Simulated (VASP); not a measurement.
Given:

```yaml
crystal:
  lattice:
    - [3.99819, 0.00000, 0.00000]
    - [0.00000, 3.99819, 0.00000]
    - [0.00000, 0.00000, 25.92500]
  atoms:
    - { symbol: Ti, position: [0.50000, 0.50000, 0.30858] }
    - { symbol: Ti, position: [0.50000, 0.50000, 0.46172] }
    - { symbol: Ti, position: [0.50000, 0.50000, 0.61485] }
    - { symbol: Pb, position: [0.00000, 0.00000, 0.38515] }
    - { symbol: Pb, position: [0.00000, 0.00000, 0.53828] }
    - { symbol: Pb, position: [0.00000, 0.00000, 0.69142] }
    - { symbol: O, position: [0.00000, 0.50000, 0.30858] }
    - { symbol: O, position: [0.50000, 0.50000, 0.38515] }
    - { symbol: O, position: [0.50000, 0.00000, 0.30858] }
    - { symbol: O, position: [0.00000, 0.50000, 0.46172] }
    - { symbol: O, position: [0.50000, 0.50000, 0.53828] }
    - { symbol: O, position: [0.50000, 0.00000, 0.46172] }
    - { symbol: O, position: [0.00000, 0.50000, 0.61485] }
    - { symbol: O, position: [0.50000, 0.50000, 0.69142] }
    - { symbol: O, position: [0.50000, 0.00000, 0.61485] }
```

Calculation: PBE GGA, VASP's PBE PAW potentials (set 64) (plane waves; VASP). Run with LREAL = Auto, 400 eV cut-off, 7×7×1 Γ-centred mesh, first-order Methfessel-Paxton smearing of 0.10 eV, potentials Ti_sv Pb_d O.

At this cut-off the stress carries a Pulay error, which pulls relaxed volumes low. The cell holds a wide vacuum, so values per volume refer to the whole cell.

Give the force on each atom (eV/Å).

```tsv
atom	Fx	Fy	Fz
Ti1	0.000	0.000	2.564
Ti2	0.000	0.000	0.252
Ti3	0.000	0.000	1.349
Pb4	0.000	0.000	-0.768
Pb5	0.000	0.000	-0.187
Pb6	0.000	0.000	-0.840
O7	0.000	0.000	-0.458
O8	0.000	0.000	-0.922
O9	0.000	0.000	-0.458
O10	0.000	0.000	0.064
O11	0.000	0.000	-0.396
O12	0.000	0.000	0.064
O13	0.000	0.000	0.127
O14	0.000	0.000	-0.519
O15	0.000	0.000	0.127
```

Give the stress tensor in GPa (positive for a compressed cell).

```
-6.18   0.00   0.00
 0.00  -6.18   0.00
 0.00   0.00  -4.66
```
The pressure is its mean diagonal, -5.67 GPa.

The cell is a sheet with vacuum, built from a generated structure.
